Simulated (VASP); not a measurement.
# AlGaN2 (P4/mmm) in VASP: notebook

Runs on AlGaN2. Level: PBE. Tasks: G0W0 quasiparticle levels.

All numbers are computed with VASP 6.6.1; they aren't measurements. Logs are shortened: lines on timing, memory, paths and dates and some standing lists are left out, and cuts for length are marked.

## 1. The cell of the first run

The structure is tetragonal, space group P4/mmm (No. 123). The conventional cell has a = 2.923 Å, b = 2.923 Å, c = 4.137 Å, α = 90.00°, β = 90.00°, γ = 90.00°. Within 2.7 Å of Al (site symmetry 4/mmm) lie 6 N at 2.07 Å. Within 2.7 Å of N (site symmetry 4/mmm) lie 4 Ga at 2.07 Å and 2 Al at 2.07 Å. N (site symmetry 4/mmm) has 4 Al at 2.07 Å and 2 Ga at 2.07 Å within 2.7 Å. Within 2.7 Å of Ga (site symmetry 4/mmm) lie 6 N at 2.07 Å.

## 2. G0W0 quasiparticle levels, PBE

The input, POSCAR:

```
AlGaN2
1.0
    2.9225649810      0.0000000000      0.0000000000
    0.0000000000      2.9225649810      0.0000000000
    0.0000000000      0.0000000000      4.1372294600
Al N Ga
1 2 1
Direct
    0.0000000000      0.0000000000      0.0000000000
    0.0000000000      0.0000000000      0.5000000000
    0.5000000000      0.5000000000      0.0000000000
    0.5000000000      0.5000000000      0.5000000000
```

The input, INCAR.step1:

```
SYSTEM = AlGaN2
  PREC = Accurate
  ENCUT = 500
  EDIFF = 1E-8
  ISMEAR = 0
  SIGMA = 0.01
  LREAL = .FALSE.
  LASPH = .TRUE.
  NELM = 80
  ALGO = Normal
  LWAVE = .TRUE.
  LCHARG = .FALSE.
  GGA = PE
```

The input, INCAR.step2:

```
SYSTEM = AlGaN2
  PREC = Accurate
  ENCUT = 500
  EDIFF = 1E-8
  ISMEAR = 0
  SIGMA = 0.01
  LREAL = .FALSE.
  LASPH = .TRUE.
  NELM = 1
  ALGO = Exact
  LWAVE = .TRUE.
  LCHARG = .FALSE.
  GGA = PE
  NBANDS = 145
  LOPTICS = .TRUE.
  ISTART = 1
```

The input, INCAR.step3:

```
SYSTEM = AlGaN2
  PREC = Accurate
  ENCUT = 500
  EDIFF = 1E-8
  ISMEAR = 0
  SIGMA = 0.01
  LREAL = .FALSE.
  LASPH = .TRUE.
  ALGO = EVGW0
  LWAVE = .FALSE.
  LCHARG = .FALSE.
  GGA = PE
  NELMGW = 1
  NBANDS = 145
  ENCUTGW = 140.0
  NOMEGA = 48
  PRECFOCK = Fast
  ISTART = 1
  NBANDSGW = 21
```

The input, KPOINTS:

```
Automatic mesh
0
G
  4 4 4
  0 0 0
```

Potentials or basis: VASP PAW PBE potentials, release 64 (Al_GW, N_GW, Ga_d_GW).

Started as:

```bash
cat potpaw_PBE.64/Al_GW/POTCAR potpaw_PBE.64/N_GW/POTCAR potpaw_PBE.64/Ga_d_GW/POTCAR > POTCAR
cp INCAR.step1 INCAR
mpirun -np 1 vasp_std > vasp.out
cp INCAR.step2 INCAR
mpirun -np 1 vasp_std > vasp.out
cp INCAR.step3 INCAR
mpirun -np 1 vasp_std > vasp.out
```

OUTCAR:

```text
SYSTEM = AlGaN2
   PREC = Accurate
   ENCUT = 500
   EDIFF = 1E-8
   ISMEAR = 0
   LREAL = .FALSE.
   LASPH = .TRUE.
   GGA = PE
   NELMGW = 1
   ENCUTGW = 140.0
   PRECFOCK = Fast
   ISTART = 1

 ion  position               nearest neighbor table
   1  0.000  0.000  0.000-   3 2.07   3 2.07   3 2.07   3 2.07   2 2.07   2 2.07
   2  0.000  0.000  0.500-   4 2.07   4 2.07   4 2.07   4 2.07   1 2.07   1 2.07
   3  0.500  0.500  0.000-   1 2.07   1 2.07   1 2.07   1 2.07   4 2.07   4 2.07
   4  0.500  0.500  0.500-   2 2.07   2 2.07   2 2.07   2 2.07   3 2.07   3 2.07

  LATTYP: Found a simple tetragonal cell.
 ALAT       =     2.9225649810
 C/A-ratio  =     1.4156159014

  Lattice vectors:

 A1 = (   2.9225649810,   0.0000000000,   0.0000000000)
 A2 = (   0.0000000000,   2.9225649810,   0.0000000000)
 A3 = (   0.0000000000,   0.0000000000,   4.1372294600)

Analysis of symmetry for initial positions (statically):
=====================================================================
 Subroutine PRICEL returns:
 Original cell was already a primitive cell.

 Routine SETGRP: Setting up the symmetry group for a
 simple tetragonal supercell.

 Subroutine GETGRP returns: Found 16 space group operations
 (whereof 16 operations were pure point group operations)
 out of a pool of 16 trial point group operations.

The static configuration has the point symmetry D_4h.

Analysis of symmetry for dynamics (positions and initial velocities):
=====================================================================
 Subroutine PRICEL returns:
 Original cell was already a primitive cell.

 Routine SETGRP: Setting up the symmetry group for a
 simple tetragonal supercell.

 Subroutine GETGRP returns: Found 16 space group operations
 (whereof 16 operations were pure point group operations)
 out of a pool of 16 trial point group operations.

The dynamic configuration has the point symmetry D_4h.

 Subroutine INISYM returns: Found 16 space group operations
 (whereof 16 operations are pure point group operations),
 and found     1 'primitive' translations

----------------------------------------------------------------------------------------

                                     Primitive cell

  volume of cell :      35.3377

  direct lattice vectors                    reciprocal lattice vectors
     2.922564981  0.000000000  0.000000000     0.342165189  0.000000000  0.000000000
     0.000000000  2.922564981  0.000000000     0.000000000  0.342165189  0.000000000
     0.000000000  0.000000000  4.137229460     0.000000000  0.000000000  0.241707648

  length of vectors
     2.922564981  2.922564981  4.137229460     0.342165189  0.342165189  0.241707648

  position of ions in fractional coordinates (direct lattice)
     0.000000000  0.000000000  0.000000000
     0.000000000  0.000000000  0.500000000
     0.500000000  0.500000000  0.000000000
     0.500000000  0.500000000  0.500000000

  ion indices of the primitive-cell ions
   primitive index   ion index
                 1           1
                 2           2
                 3           3
                 4           4

----------------------------------------------------------------------------------------

 KPOINTS: Automatic mesh

Automatic generation of k-mesh.
 Grid dimensions read from file:
 generate k-points for:    4    4    4

 Generating k-lattice:

  Cartesian coordinates                     Fractional coordinates (reciprocal lattice)
     0.085541297  0.000000000  0.000000000     0.250000000  0.000000000  0.000000000
     0.000000000  0.085541297  0.000000000     0.000000000  0.250000000  0.000000000
     0.000000000  0.000000000  0.060426912     0.000000000  0.000000000  0.250000000

  Length of vectors
     0.085541297  0.085541297  0.060426912

  Shift w.r.t. Gamma in fractional coordinates (k-lattice)
     0.000000000  0.000000000  0.000000000

 Subroutine IBZKPT returns following result:
 ===========================================

 Found     18 irreducible k-points:

 Following reciprocal coordinates:
            Coordinates               Weight
  0.000000  0.000000  0.000000      1.000000
  0.250000  0.000000  0.000000      4.000000
  0.500000  0.000000  0.000000      2.000000
  0.250000  0.250000  0.000000      4.000000
  0.500000  0.250000  0.000000      4.000000
  0.500000  0.500000  0.000000      1.000000
[... 10 lines left out ...]
  0.500000  0.250000  0.500000      4.000000
  0.500000  0.500000  0.500000      1.000000
   k-points           NKPTS =     18   k-points in BZ     NKDIM =     64   number of bands    NBANDS=    145
   number of dos      NEDOS =    301   number of ions     NIONS =      4
   total plane-waves  NPLWV =  17280
   dimension x,y,z NGX =    24 NGY =   24 NGZ =   30
   dimension x,y,z NGXF=    48 NGYF=   48 NGZF=   60
   ions per type =               1   2   1
   NGX,Y,Z   is equivalent  to a cutoff of  13.65, 13.65, 12.05 a.u.
   NGXF,Y,Z  is equivalent  to a cutoff of  27.30, 27.30, 24.11 a.u.
 SYSTEM =  AlGaN2
   PREC   = accura    normal or accurate (medium, high low for compatibility)
   ISTART =      1    job   : 0-new  1-cont  2-samecut
   ICHARG =      0    charge: 1-file 2-atom 10-const
   ISPIN  =      1    spin polarized calculation?
   LNONCOLLINEAR =      F non collinear calculations
   LSORBIT =      F    spin-orbit coupling
   LASPH  =      T    aspherical Exc in radial PAW
   ENCUT  =  500.0 eV  36.75 Ry    6.06 a.u.   5.33  5.33  7.54*2*pi/ulx,y,z
   NELM   =     60;   NELMIN=  2; NELMDL=  0     # of ELM steps
   EDIFF  = 0.1E-07   stopping-criterion for ELM
   LREAL  =      F    real-space projection
   EDIFFG = 0.1E-06   stopping-criterion for IOM
   NSW    =      0    number of steps for IOM
   IBRION =     -1    ionic relax: 0-MD 1-quasi-New 2-CG
   NFREE  =      0    steps in history (QN), initial steepest desc. (CG)
   ISIF   =      0    stress and relaxation
   ISYM   =      3    0-nonsym 1-usesym 2-fastsym
   POTIM  = 0.5000    time-step for ionic-motion
   TEBEG  =    0.0;   TEEND  =   0.0 temperature during run
   PSTRESS=    0.0 pullay stress
   NELECT =      26.0000    total number of electrons
   NUPDOWN=      -1.0000    fix difference up-down
   EMIN   =  10.00;   EMAX   =-10.00  energy-range for DOS
   EFERMI =   0.00;   METHOD = LEGACY
   ISMEAR =     0;   SIGMA  =   0.01  broadening in eV -4-tet -1-fermi 0-gaus
   EFERMI_NEDOS =   21; number of points for ismear=-14 and -15
   IALGO  =     38    algorithm
   IMIX   =      4    mixing-type and parameters
     AMIX     =   0.40;   BMIX     =  1.00
     AMIX_MAG =   1.60;   BMIX_MAG =  1.00
  volume/ion in A,a.u.               =       8.83        59.62
  Fermi-wavevector in a.u.,A,eV,Ry     =   1.477928  2.792879 29.718816  2.184271
  Thomas-Fermi vector in A             =   2.592272
   LORBIT       =      0    0 simple, 1 ext, 2 COOP (PROOUT), +10 PAW based schemes
   GGA     = PE    functional components
   LHFCALC =     T    Hartree Fock is set to
   PRECFOCK=fast      Normal, Fast or Accurate (Low or Medium for compatibility)
   ENCUT4O =  -1.0   cutoff for four orbital integrals eV
   NKREDX  =     1    reduce k-point grid by
   NKREDY  =     1    reduce k-point grid by
   NKREDZ  =     1    reduce k-point grid by
   AEXX    =    1.0000 exact exchange contribution
   HFSCREEN=    0.0000 screening length (either q_TF or 0.3 A-1)
   HFSCREENC=   0.0000 screening length for correlation (either q_TF or 0.3 A-1)
   ENCUTFOCK=  -1.0 apply spherical cutoff to Coloumb kernel
   IVDW    =     0    specifies the selected vdW correction
   LEPSILON=     F    determine dielectric tensor
   LRPA    =     F    only Hartree local field effects (RPA)
   LRPAFORCE           =     F    calculate RPA forces
   ENCUTGW             = 140.0    cutoff for response function in eV
   ENCUTGWSOFT         = 112.0    soft cutoff for Coulomb kernel in GW response function in eV
   ENCUTLF             =  -1.0    cutoff for local field effects
   NELMGW              =     1    number of iterations in solving QP/BSE equation
   NELMHF              =     1    number of iterations in the inner HF iteration
   NKREDLFX            =     1    NKREDLFY  =   1   NKREDLFZ  =   1
 non-spin polarized calculation
 Gauss-broadening in eV      SIGMA  =   0.01
  energy-cutoff  :      500.00
  volume of cell :       35.34
 maximum number of plane-waves:       928
 NGX is ok and might be reduce to    24
  NGX = 12; NGY = 12; NGZ = 18
   NGX = 11   NGY = 11   NGZ = 15
 maximum number of plane-waves:       140

 QP shifts <psi_nk| G(iteration)W_0 |psi_nk>: iteration 1
 for sc-GW calculations column KS-energies equals QP-energies in previous step
 and V_xc(KS)=  KS-energies - (<T + V_ion + V_H > + <T+V_H+V_ion>^1  + <V_x>^1)

 k-point   1 :       0.0000    0.0000    0.0000
  band No.  KS-energies  QP-energies   sigma(KS)   V_xc(KS)     V^pw_x(r,r')   Z            occupation Imag(sigma)

      1      -9.2580     -10.4793     -16.3199     -14.5996     -24.6386       0.7100       2.0000       1.3627
      2      -7.0500      -9.1946     -22.0829     -19.1144     -31.1226       0.7225       2.0000       0.6463
      3      -5.7968      -8.7298     -25.4131     -21.4508     -34.6797       0.7402       2.0000       0.2123
      4      -5.5201      -8.5156     -25.8223     -21.8033     -35.1703       0.7453       2.0000       0.2105
      5      -5.5201      -8.5156     -25.8223     -21.8033     -35.1703       0.7453       2.0000       0.2105
      6      -5.5053      -8.5450     -26.0098     -21.9179     -35.5712       0.7429       2.0000       0.2596
[... 13 lines left out ...]
     20      21.9795      22.5574     -11.1736     -11.8939      -5.7355       0.8023       0.0000      -0.1687
     21      23.9882      25.1869     -12.9113     -14.5066      -5.9038       0.7514       0.0000      -0.3681

 k-point   2 :       0.2500    0.0000    0.0000
  band No.  KS-energies  QP-energies   sigma(KS)   V_xc(KS)     V^pw_x(r,r')   Z            occupation Imag(sigma)

      1      -8.4463      -9.6441     -16.5443     -14.8635     -24.7170       0.7126       2.0000       1.2838
      2      -6.8088      -8.9913     -22.2979     -19.2905     -31.3301       0.7257       2.0000       0.6242
      3      -5.7253      -8.6448     -25.3947     -21.4540     -34.6543       0.7409       2.0000       0.2217
      4      -5.6476      -8.6349     -25.7725     -21.7354     -35.3161       0.7400       2.0000       0.2733
      5      -5.6201      -8.5780     -25.5976     -21.6125     -34.9067       0.7422       2.0000       0.2185
      6      -5.5119      -8.5106     -25.8365     -21.8157     -35.1849       0.7458       2.0000       0.2096
[... 13 lines left out ...]
     20      21.0791      21.8757     -10.7447     -11.7488      -4.8658       0.7933       0.0000      -0.2017
     21      21.8016      22.7697     -12.0382     -13.2937      -5.7052       0.7711       0.0000      -0.2451
[... 358 lines left out ...]
      5      -5.4873      -8.4488     -25.7208     -21.7426     -35.0513       0.7444       2.0000       0.2218
      6      -5.4198      -7.3058     -21.3758     -18.8222     -29.8299       0.7386       2.0000       0.6821
[... 13 lines left out ...]
     20      20.0667      20.9525     -11.5646     -12.6920      -5.7403       0.7858       0.0000      -0.1694
     21      20.1733      21.2853     -13.8102     -15.2724      -7.7667       0.7605       0.0000      -0.1605

 k-point  18 :       0.5000    0.5000    0.5000
  band No.  KS-energies  QP-energies   sigma(KS)   V_xc(KS)     V^pw_x(r,r')   Z            occupation Imag(sigma)

      1      -7.3138      -9.4494     -22.1014     -19.1271     -31.2494       0.7180       2.0000       0.6518
      2      -5.6853      -8.6171     -25.4473     -21.4886     -34.7279       0.7406       2.0000       0.2208
      3      -5.6853      -8.6171     -25.4473     -21.4886     -34.7279       0.7406       2.0000       0.2208
      4      -5.6734      -8.6345     -25.6591     -21.6622     -35.1754       0.7408       2.0000       0.2777
      5      -5.3485      -8.3400     -26.0129     -21.9961     -35.3856       0.7447       2.0000       0.2065
      6      -4.9742      -6.0599     -18.4123     -16.9397     -26.1496       0.7373       2.0000       0.9703
[... 13 lines left out ...]
     20      19.3227      20.2424     -13.2019     -14.3858      -7.6017       0.7769       0.0000      -0.1307
     21      19.4926      20.2944     -10.5073     -11.5263      -4.6834       0.7869       0.0000      -0.1726
```

Run time: 4.3 min. Hardware: 1 thread of Intel Xeon 6975P-C (Granite Rapids), shared host; peak memory 0.5 GiB.

What came out:

```
Quasiparticle gap                                   : 2.32 eV
Least direct quasiparticle gap                      : 3.47 eV
Band gap of the starting levels on the mesh         : 1.15 eV
Least direct gap of the starting levels on the mesh : 2.30 eV
```

Caveat: the k points lie up to 0.54 Å⁻¹ apart; bands, screening cutoff and mesh are small and nothing is extrapolated, so the quasiparticle values aren't converged.

(Continued in part 2 of 2.)
